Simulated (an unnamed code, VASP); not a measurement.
## AlP (honeycomb AlP, 1 layer): VASP beside the unnamed code

Aim: how closely do two programs agree when they are given the same cell, functional and k mesh? Of the first pair: The structure shown is the end of the unnamed-code relaxation below.

Calculated with the unnamed code; plane waves, with VASP 6.6.1 beside it; PBE and PBE with D3(BJ).

### 1. The starting structure

The cell holds 2 atoms: 1 P and 1 Al. Its edges and angles: a = 3.940 Å, b = 3.940 Å, c = 17.300 Å, α = 90.0°, β = 90.0°, γ = 120.0°. Vacuum lies along c.

### 2. The unnamed code: relaxation, PBE

The unnamed code runs on its default PAW (the set named soft_2) files.

This run makes the geometry at which the two programs are then compared.

input.yaml reads:

```yaml
crystal:
  lattice:
    - [3.94, 0.0, 0.0]
    - [-1.97, 3.4121400909, 0.0]
    - [0.0, 0.0, 17.3]
  atoms:
    - { symbol: P, position: [0.6666666667, 0.3333333333, 0.4913294798] }
    - { symbol: Al, position: [0.3333333333, 0.6666666667, 0.5086705202] }
kpoints:
  mp_grid: { grid: [6, 6, 1] }
hamiltonian:
  xc: pbe
scf:
  occupations: { method: fermi_dirac, width: 0.05 }
  convergence: { dr2_threshold: 1.0e-08 }
efield:
  axis: 3
  dipole_correction: true
  ramp_position: 0.97
  ramp_width: 0.04
relax:
  f_tol: 0.01
  cell: { fix: [c, alpha, beta] }
output:
  write_potential: true
  write_density: true
  volumetric_format: npy
```

Started as:

```console
> dft run input.yaml --threads 2 --pin off --max-ram 4096MiB --backend cpu --events-out ev --progress --plain --runs-dir out
```

Numbers of over 12 decimals in the logs are rounded to 6 here.

What it wrote:

```text
Warning: relax.cell: scf.convergence.dr2_threshold = 1e-8 eV is looser than the 2e-10 eV advised for a relaxation that steers and ends on the stress (1e-10 eV for each atom of the cell: 2). What an SCF threshold leaves in a stress goes as its square root, and in the free energy as the threshold itself, and one threshold admits the most on a small cell: [figures from the program's tests cut] Set scf.convergence.dr2_threshold to 2e-10 eV or tighter. The threshold is an SCF's pass mark: one that does not reach it within its budget of iterations ends unconverged, or closes short of it on a stop that the run arms, and scf.convergence.dr2_threshold's page says what that costs each kind of run
Engine: dft, aarch64-unknown-linux-gnu
Pseudopotentials: kind: paw
Pseudopotential: P, paw, valence charge 5, recommended cutoff 420 eV (normal), P.paw
Pseudopotential: Al, paw, valence charge 3, recommended cutoff 420 eV (normal), Al.paw
Functional definition: PBE
  parameter kappa = 0.804
  parameter beta = 0.066725
  exchange = pbe_x(kappa = kappa, mu = beta*pi^2/3)
  correlation = pbe_c(beta = beta)
Crystal: 2 atoms, lattice volume = 232.578 Å³
Basis set: ecut = 420 eV, 4593 PW (Γ), exchange–correlation on 54×54×240 points (8 copies of the dense FFT grid, shifted against one another)
Bands: 8, of which v1, the nominal top of the filled ones, is band 4 counted from 1 (3 counted from 0)
Symmetry: 6 space group operations
Space group: P3m1 (ITA 156), of the structure as read, at distance tolerance 6.1e-5 Å
k-points: 7 of 36 (time reversal used)
Non-local potential: P, projectors of the file, l = 0: 2, l = 1: 2, l = 2: 2
Non-local potential: Al, projectors of the file, l = 0: 2, l = 1: 2, l = 2: 1
PAW form: soft (Blöchl's): semilocal exchange-correlation on the pseudo side does not see the compensation charge
PAW one-centre angular grid: P, 110 points (default); XC on 64 Gauss nodes
PAW one-centre angular grid: Al, 110 points (default); XC on 64 Gauss nodes
Initial density: superposition of atomic densities (neutral atoms: chi_scale 0, normalization atom), corrected by the library's trained network
Initial wavefunctions: pseudopotential atomic-orbital guess
Functional: x = pbe(κ = 0.804, μ = 0.219515), c = pbe(β = 0.066725)
SCF iter   1: F=—  HF=-1293.377847 eV  |F-HF|=—  |Δ(HF+E_count)|=         —  Δρ=1.69e-3  dr2=1.38e-2  ethr=1.77e-3  p=0.062 e·Å  D=4.85e-2 V/Å  ΔV_dip=-0.84 eV  dr2_dipole=2.73e-4  V_vac-E_F(+/−)=3.61/4.45 eV  ⟨swp⟩=9.0  Hψ=598  notcnv=0
efield: sawtooth ramp at fractional position 0.9700 (set: `efield.ramp_position`, or a place that a band, a saddle search or an elastic batch's reference lends), width 0.0400; the density the first Hamiltonian is built on has a dipole p = 0.062 e·Å; the dipole correction subtracts the counter field D = 4.85e-2 V/Å, which shifts the + side's vacuum level by -0.84 eV against the − side's; the planar-averaged density in the ramp window peaks in size at 2.5e-5 e/Å³
preconditioner: auto → none  [insulator: Δε(μ)=2.239 eV  Ē_g=8.706 eV  σ=0.050 eV  W_gap=1.00  n_scr=8 (ndim 8)  ℏωp=6.9 eV  f_vac=0.693  D(μ)=0.00/eV (n_scr^D=0)  ε∞_Penn≈1.6]
SCF iter   2: F=—  HF=-1293.377650 eV  |F-HF|=—  |Δ(HF+E_count)|=   1.97e-4  Δρ=7.94e-4  dr2=5.13e-3  ethr=1.73e-4  p=0.049 e·Å  D=3.82e-2 V/Å  ΔV_dip=-0.66 eV  dr2_dipole=6.78e-4  V_vac-E_F(+/−)=3.83/4.49 eV  ⟨swp⟩=3.1  Hψ=168  notcnv=0
SCF iter   3: F=—  HF=-1293.377140 eV  |F-HF|=—  |Δ(HF+E_count)|=   5.10e-4  Δρ=3.74e-4  dr2=1.19e-3  ethr=6.41e-5  p=0.063 e·Å  D=4.91e-2 V/Å  ΔV_dip=-0.85 eV  dr2_dipole=2.02e-4  V_vac-E_F(+/−)=3.74/4.59 eV  ⟨swp⟩=2.0  Hψ=95  notcnv=0
SCF iter   4: F=—  HF=-1293.377145 eV  |F-HF|=—  |Δ(HF+E_count)|=   5.61e-6  Δρ=1.85e-4  dr2=1.14e-4  ethr=1.49e-5  p=0.058 e·Å  D=4.49e-2 V/Å  ΔV_dip=-0.78 eV  dr2_dipole=7.57e-7  V_vac-E_F(+/−)=3.79/4.57 eV  ⟨swp⟩=2.0  Hψ=90  notcnv=0
SCF iter   5: F=—  HF=-1293.377258 eV  |F-HF|=—  |Δ(HF+E_count)|=   1.12e-4  Δρ=5.66e-5  dr2=9.20e-6  ethr=1.43e-6  p=0.057 e·Å  D=4.45e-2 V/Å  ΔV_dip=-0.77 eV  dr2_dipole=4.79e-8  V_vac-E_F(+/−)=3.81/4.58 eV  ⟨swp⟩=2.6  Hψ=98  notcnv=0
SCF iter   6: F=—  HF=-1293.377300 eV  |F-HF|=—  |Δ(HF+E_count)|=   4.25e-5  Δρ=1.01e-5  dr2=2.13e-7  ethr=1.15e-7  p=0.057 e·Å  D=4.44e-2 V/Å  ΔV_dip=-0.77 eV  dr2_dipole=4.57e-10  V_vac-E_F(+/−)=3.82/4.59 eV  ⟨swp⟩=2.9  Hψ=94  notcnv=0
SCF iter   7: F=-1293.377302 eV  HF=-1293.377302 eV  |F-HF|=1.57e-8  |Δ(HF+E_count)|=   1.56e-6  Δρ=9.65e-7  dr2=2.12e-9  ethr=1.25e-10  p=0.057 e·Å  D=4.44e-2 V/Å  ΔV_dip=-0.77 eV  dr2_dipole=2.47e-11  V_vac-E_F(+/−)=3.82/4.59 eV  ⟨swp⟩=8.1  Hψ=360  notcnv=0
[...]
SCF iter   4: F=—  HF=-1293.391323 eV  |F-HF|=—  |Δ(HF+E_count)|=   1.10e-4  Δρ=5.31e-5  dr2=6.69e-6  ethr=2.59e-6  p=0.008 e·Å  D=6.53e-3 V/Å  ΔV_dip=-0.11 eV  dr2_dipole=3.61e-9  V_vac-E_F(+/−)=4.15/4.26 eV  ⟨swp⟩=2.4  Hψ=98  notcnv=0
SCF iter   5: F=—  HF=-1293.391361 eV  |F-HF|=—  |Δ(HF+E_count)|=   3.83e-5  Δρ=1.37e-5  dr2=5.14e-7  ethr=8.36e-8  p=0.008 e·Å  D=6.40e-3 V/Å  ΔV_dip=-0.11 eV  dr2_dipole=3.00e-11  V_vac-E_F(+/−)=4.15/4.26 eV  ⟨swp⟩=2.0  Hψ=80  notcnv=0
SCF iter   6: F=—  HF=-1293.391361 eV  |F-HF|=—  |Δ(HF+E_count)|=   1.91e-7  Δρ=2.54e-6  dr2=1.38e-8  ethr=6.42e-9  p=0.008 e·Å  D=6.41e-3 V/Å  ΔV_dip=-0.11 eV  dr2_dipole=1.51e-10  V_vac-E_F(+/−)=4.15/4.26 eV  ⟨swp⟩=2.1  Hψ=78  notcnv=0
SCF iter   7: F=-1293.391361 eV  HF=-1293.391361 eV  |F-HF|=4.84e-10  |Δ(HF+E_count)|=   5.85e-9  Δρ=4.85e-7  dr2=3.20e-10  ethr=1.25e-10  p=0.008 e·Å  D=6.42e-3 V/Å  ΔV_dip=-0.11 eV  dr2_dipole=1.52e-12  V_vac-E_F(+/−)=4.15/4.26 eV  ⟨swp⟩=10.6  Hψ=331  notcnv=0
SCF 4 converged in 7 iterations: F = -1293.391361 eV  dr2 = 3.20e-10
  greatest PAW one-centre occupation: 0.776 electrons in one spin orbital (limit 2), on the P atom at site 0 (counted from 0), in its partial waves of l = 0
relax step   4: F+E_penalty+E_count = -1293.39136142 eV  Δ(F+E_penalty+E_count) = -2.332e-3 eV  max|allowed force component| = 6.921e-3 eV/Å  Δτ_max = 0.0591 Å  P = -0.004 GPa  Ω = 232.530 Å³  energy of the carried Pulay correction = +1.645e-6 eV  fix = [c, alpha, beta]  reactions: c +0.000 GPa  (7 SCF iters, accepted)
[...]
relax step   5: F+E_penalty+E_count = -1293.39147927 eV  Δ(F+E_penalty+E_count) = -1.179e-4 eV  max|allowed force component| = 2.482e-3 eV/Å  Δτ_max = 0.0134 Å  P = -0.008 GPa  Ω = 232.611 Å³  energy of the carried Pulay correction = -1.121e-6 eV  fix = [c, alpha, beta]  reactions: c +0.000 GPa  (6 SCF iters, accepted)
[...]
relax step   6: F+E_penalty+E_count = -1293.39148192 eV  Δ(F+E_penalty+E_count) = -2.650e-6 eV  max|allowed force component| = 2.484e-3 eV/Å  Δτ_max = 0.0000 Å  P = -0.008 GPa  Ω = 232.611 Å³  fix = [c, alpha, beta]  reactions: c -0.000 GPa  stress off target by 1.21e-2 GPa on what of the cell is left free  SCF on the basis re-selected at this cell (its energy is not comparable with the rows above)  (3 SCF iters)
basis re-selected at this cell: Δ(F+E_penalty+E_count) = -2.650e-6 eV, ΔP = +0.000 GPa vs the last step (what re-selecting the basis moved, of the pressure what is left beyond the Pulay correction that the steps carried, after the strain that the cell walked since its last selection, with what the two solves' SCF thresholds leave and, on support functions, any second-order correction that the steps lacked; it is no m [...]
SCF converged after 3 iterations
Free energy (F): -1293.391482 eV
Harris-Foulkes:  -1293.391482 eV  (|F-HF|=9.87e-11)
Internal energy: -1293.391482 eV  (E = F + TS)
E sigma→0 (E₀):  -1293.391482 eV
Fermi energy:    -2.363820 eV
Dipole field:    D = 0.002334 V/Å  (p = 0.003001 e·Å, saw-weighted, corrected)
Work function:   Φ+ = 4.1867 eV   Φ− = 4.2271 eV
Levels:          The Fermi level and band energies are counted from a zero that moves with the ramp; work functions are not
--- Per-component energies (eV) ---
  E_band       = -61.508615
  E_kinetic    = 91.467689
  E_local      = -1036.055800  (includes V_loc(G=0)·N_el)
  E_nonlocal   = 44.732867
  E_hartree    = 468.810856
  E_xc         = -100.010869
  E_vxc        = -87.921559  (∫ρ·V_xc dr)
  E_paw        = -1036.882275  (= ΣΔE_a)
  E_vpaw       = -11.350245  (= ΣTr[D̂ρ^β])
  E_aug_tail   = 0.000001  (compensation charges beyond the density's cutoff)
  E_efield     = 0.000004  (sawtooth field / dipole correction)
  E_vefield    = -0.003188  (∫n·V_field dr)
  E_ewald      = 274.546046
  E_smearing   = -0.000000  (= −TS)
  E_closure    = 0.000000  (closes the sum)
  Σ components = -1293.391482   (vs F -1293.391482, Δ=0.00e0)
--- Forces (eV/Å), atoms counted from 1 ---
  atom   1  P      0.00000000    -0.00000000     0.00248605
  atom   2  Al     0.00000000     0.00000000    -0.00248270
  max |Σ_I F_I| component: 3.35e-6 eV/Å
--- Stress (GPa, compression-positive) ---
       -0.012071       0.000000      -0.000000
        0.000000      -0.012071       0.000000
       -0.000000       0.000000      -0.000016
  P = ⅓ Tr σ = -0.0081 GPa (-0.081 kbar)
--- Band table (eV; the first three rows and the last of 7) ---
  k-point 0: bands = ["-14.0875", "-5.3900", "-4.4593", "-4.4593", "-1.1938", "0.8995", "1.0366", "1.0366"]
  k-point 1: bands = ["-13.8456", "-5.8951", "-5.1208", "-4.7695", "-0.4222", "0.8481", "1.6373", "1.6908"]
  k-point 2: bands = ["-13.2303", "-7.8492", "-5.2534", "-4.3968", "-0.8877", "0.1477", "1.8675", "3.1348"]
  k-point 6: bands = ["-12.5791", "-8.5614", "-6.9877", "-3.5066", "-0.8551", "1.8938", "2.3512", "2.8060"]
--- Relaxed structure (5 steps of the walk, 5 accepted, 1 SCFs on fresh bases) ---
  F+E_penalty+E_count = -1293.39148192 eV   max|allowed force component| = 2.484e-3 eV/Å   (the final SCF, on the basis selected at the relaxed cell)
  cell:  # Å, volume = 232.6112 Å³
    - [3.940279, 0, 0]
    - [-1.970139, 3.412382, 0]
    - [0, 0, 17.3]
  atoms:
    - { symbol: P, position: [0.666667, 0.333333, 0.499559] }
    - { symbol: Al, position: [0.333333, 0.666667, 0.500441] }
```

The job ended after 8.2 s (2 threads of Arm Neoverse N1, shared host; peak memory 0.37 GiB).

### 3. VASP: single point, PBE, cell relaxed in part

The same cell, functional, mesh and smearing now go to VASP, with its own data sets.

Lines of VASP's logs that name or quote its potential files are left out.

INCAR reads:

```
SYSTEM = AlP
PREC = Accurate
ENCUT = 500
EDIFF = 1E-06
NELM = 120
ISMEAR = -1
SIGMA = 0.05
LREAL = .FALSE.
ALGO = Normal
GGA = PE
NBANDS = 10
LORBIT = 11
LWAVE = .FALSE.
LCHARG = .FALSE.
ISIF = 2
LDIPOL = .TRUE.
IDIPOL = 3
DIPOL = 0.5 0.5 0.5
LVHAR = .TRUE.
LASPH = .TRUE.
GGA_COMPAT = .FALSE.
EFERMI = MIDGAP
NELMDL = -8
KPAR = 2
```

POSCAR reads:

```
AlP
1.0
    3.9402788351      0.0000000000      0.0000000000
   -1.9701394176      3.4123815692      0.0000000000
    0.0000000000      0.0000000000     17.3000000000
P Al
1 1
Direct
    0.6666666667      0.3333333333      0.4995592652
    0.3333333333      0.6666666667      0.5004407348
```

KPOINTS reads:

```
Automatic mesh
0
Gamma
6 6 1
0 0 0
```

The projector-augmented-wave data sets are P and Al (PBE family, release 64).

Started as:

```console
> mpirun -np 2 vasp_std
```

What it wrote:

```text
[banner, memory and clock lines left out]
running    2 mpi-ranks, on    1 nodes
 distrk:  each k-point on    1 cores,    2 groups
 distr:  one band on    1 cores,    1 groups

 POSCAR found type information on POSCAR P Al
 POSCAR found :  2 types and       2 ions
 LDA part: xc-table for (Slater+PW92), standard interpolation
 POSCAR, INCAR and KPOINTS ok, starting setup
 FFT: planning ... GRIDC
 FFT: planning ... GRID_SOFT
 FFT: planning ... GRID
 WAVECAR not read
 entering main loop
       N       E                     dE             d eps       ncg     rms          rms(c)
DAV:   1     0.388036748984E+02    0.38804E+02   -0.23279E+03   140   0.504E+02
DAV:   2    -0.517299738353E+01   -0.43977E+02   -0.40146E+02   198   0.795E+01
DAV:   3    -0.989564045203E+01   -0.47226E+01   -0.47100E+01   192   0.330E+01
DAV:   5    -0.100016748273E+02   -0.12299E-02   -0.12299E-02   224   0.678E-01
DAV:   6    -0.100016822590E+02   -0.74317E-05   -0.74316E-05   190   0.524E-02
DAV:   7    -0.100016826249E+02   -0.36588E-06   -0.36595E-06   224   0.903E-03
DAV:   8    -0.100016826269E+02   -0.19900E-08   -0.19689E-08   204   0.765E-04    0.463E+00
DAV:   9    -0.942053243363E+01    0.58115E+00   -0.14663E+00   170   0.429E+00    0.285E+00
DAV:  10    -0.933737009779E+01    0.83162E-01   -0.41534E-01   188   0.248E+00    0.151E+00
DAV:  11    -0.932744052714E+01    0.99296E-02   -0.48298E-02   206   0.102E+00    0.506E-01
DAV:  12    -0.932746673569E+01   -0.26209E-04   -0.37599E-03   160   0.288E-01    0.150E-01
DAV:  13    -0.932616734083E+01    0.12994E-02   -0.22091E-03   186   0.192E-01    0.738E-02
DAV:  14    -0.932628694350E+01   -0.11960E-03   -0.14914E-04   164   0.551E-02    0.296E-02
DAV:  15    -0.932676263166E+01   -0.47569E-03   -0.57649E-04   152   0.955E-02    0.255E-02
DAV:  16    -0.932702067140E+01   -0.25804E-03   -0.72706E-05   172   0.431E-02    0.104E-02
DAV:  17    -0.932719756234E+01   -0.17689E-03   -0.36052E-05   180   0.222E-02    0.569E-03
DAV:  18    -0.932724705612E+01   -0.49494E-04   -0.33894E-06   198   0.669E-03    0.474E-03
DAV:  19    -0.932735884498E+01   -0.11179E-03   -0.73242E-06   158   0.837E-03    0.356E-03
DAV:  20    -0.932742786061E+01   -0.69016E-04   -0.65667E-06   170   0.793E-03    0.237E-03
DAV:  21    -0.932745853741E+01   -0.30677E-04   -0.22498E-06   162   0.434E-03    0.744E-04
DAV:  22    -0.932746636884E+01   -0.78314E-05   -0.29222E-07   188   0.175E-03    0.534E-04
DAV:  23    -0.932747062565E+01   -0.42568E-05   -0.17514E-07   144   0.115E-03    0.462E-04
DAV:  24    -0.932747136252E+01   -0.73687E-06   -0.21200E-08   182   0.449E-04
   1 F= -.93274714E+01 E0= -.93274714E+01  d E =-.317073E-10
```

Hardware: 2 MPI ranks of Intel Xeon Platinum 8375C at 2.90GHz (Ice Lake), shared host.

Parts of OUTCAR (step 3):

```text
ion  position               nearest neighbor table
   1  0.667  0.333  0.500-   2 2.27   2 2.27   2 2.27
   2  0.333  0.667  0.500-   1 2.27   1 2.27   1 2.27

  LATTYP: Found a hexagonal cell.
 ALAT       =     3.9402788351
 C/A-ratio  =     4.3905522233

 Subroutine GETGRP returns: Found  6 space group operations
 (whereof  6 operations were pure point group operations)

The static configuration has the point symmetry C_3v.

 Found      7 irreducible k-points:

   k-points           NKPTS =      7   k-points in BZ     NKDIM =      7   number of bands    NBANDS=     10

   dimension x,y,z NGX =    30 NGY =   30 NGZ =  126
   dimension x,y,z NGXF=    60 NGYF=   60 NGZF=  252

   ENCUT  =  500.0 eV  36.75 Ry    6.06 a.u.   7.18  7.18 31.54*2*pi/ulx,y,z

   NELECT =       8.0000    total number of electrons

 k-points in reciprocal lattice and weights: Automatic mesh
   0.00000000  0.00000000  0.00000000       0.028
   0.16666667  0.00000000  0.00000000       0.167
   0.33333333  0.00000000  0.00000000       0.167
   0.50000000  0.00000000  0.00000000       0.083
   0.16666667  0.16666667  0.00000000       0.167
   0.33333333  0.16666667  0.00000000       0.333
   0.33333333  0.33333333  0.00000000       0.056

 dipolmoment           0.000000      0.000000     -0.002980 electrons x Angstroem

 average (electrostatic) potential at core
       1 -90.7321       2 -83.6750

 E-fermi :  -2.4325

 k-point     1 :       0.0000    0.0000    0.0000
  band No.  band energies     occupation
      1     -14.1687      2.00000
      2      -5.4748      2.00000
      3      -4.5328      2.00000
      4      -4.5328      2.00000
      5      -1.2739      0.00000
      6       0.8226      0.00000
      7       0.9641      0.00000
      8       0.9641      0.00000
      9       1.4951      0.00000
    ...

 k-point     2 :       0.1667    0.0000    0.0000
  band No.  band energies     occupation
      1     -13.9267      2.00000
      2      -5.9714      2.00000
      3      -5.2056      2.00000
      4      -4.8441      2.00000
      5      -0.5007      0.00000
      6       0.7730      0.00000
      7       1.5593      0.00000
      8       1.6168      0.00000
      9       1.8873      0.00000
    ...

 k-point     3 :       0.3333    0.0000    0.0000
  band No.  band energies     occupation
      1     -13.3109      2.00000
      2      -7.9273      2.00000
      3      -5.3292      2.00000
      4      -4.4815      2.00000
      5      -0.9661      0.00000
      6       0.0648      0.00000
      7       1.7914      0.00000
      8       3.0657      0.00000
      9       3.3453      0.00000
    ...

  Total       -0.0547954     -0.0547954     -0.0045209      0.0000000      0.0000000      0.0000000
  in kB       -0.3774189     -0.3774189     -0.0311393      0.0000000      0.0000000      0.0000000
  external PRESSURE =      -0.2619924 kB  Pullay stress =       0.0000000 kB

  energy-cutoff  :      500.00
  volume of cell :      232.61
      direct lattice vectors                 reciprocal lattice vectors
     3.940278835  0.000000000  0.000000000     0.253789146  0.146525232  0.000000000
    -1.970139418  3.412381569  0.000000000     0.000000000  0.293050463  0.000000000
     0.000000000  0.000000000 17.300000000     0.000000000  0.000000000  0.057803468

 POSITION                                       TOTAL-FORCE (eV/Angst)
 -----------------------------------------------------------------------------------
      1.97014      1.13746      8.64238         0.000000     -0.000000      0.002458
     -0.00000      2.27492      8.65762        -0.000000      0.000000     -0.002458
 -----------------------------------------------------------------------------------
    total drift:                               -0.000000      0.000000      0.000077

  FREE ENERGIE OF THE ION-ELECTRON SYSTEM (eV)
  ---------------------------------------------------
  free  energy   TOTEN  =        -9.3274713625 eV

  energy  without entropy=       -9.3274713625  energy(sigma->0) =       -9.32747136

 vacuum level on the upper side and lower side of the slab         1.742         1.782

 total charge
# of ion       s       p       d       tot
------------------------------------------
    1        1.003   1.592   0.000   2.595
    2        0.413   0.370   0.000   0.783
--------------------------------------------------
tot          1.416   1.962   0.000   3.378

[... 3 further parts left out ...]
```

The gap is read on the k-mesh alone, so it is an upper bound where the band edges lie off the mesh.

### 4. Differences

Known differences besides the potentials themselves: the cutoff is 420 eV in the unnamed code and 500 eV in VASP; the unnamed code's pressure holds a Pulay correction, VASP's none. Total energies have different zeros and are not compared.

The two programs side by side:

```
              quantity  unnamed  VASP  difference
        pressure (GPa)   -0.01  -0.03       +0.02
gap on the k mesh (eV)   2.313  2.317      -0.004
```

A gap on the mesh is an upper bound, since the band edges may lie between its points. Where the cell holds vacuum, a pressure given here is an average over it and none of the material.

[end of part 1 of 2]

[Lines on the potential files, build, host, timing and source positions are cut from VASP's logs without a mark.]

[Logs are printed without paths, hosts, clocks, repeated set-up lines and the standing remarks that a program may print on its own settings, such as how far it seeks lower states.]

[Hosts, paths, dates, database ids (printed as entryN), source tags and the programs' standing remarks are cut or masked in the printed files.]

[VASP runs that did not converge can be left out without a line of their own.]
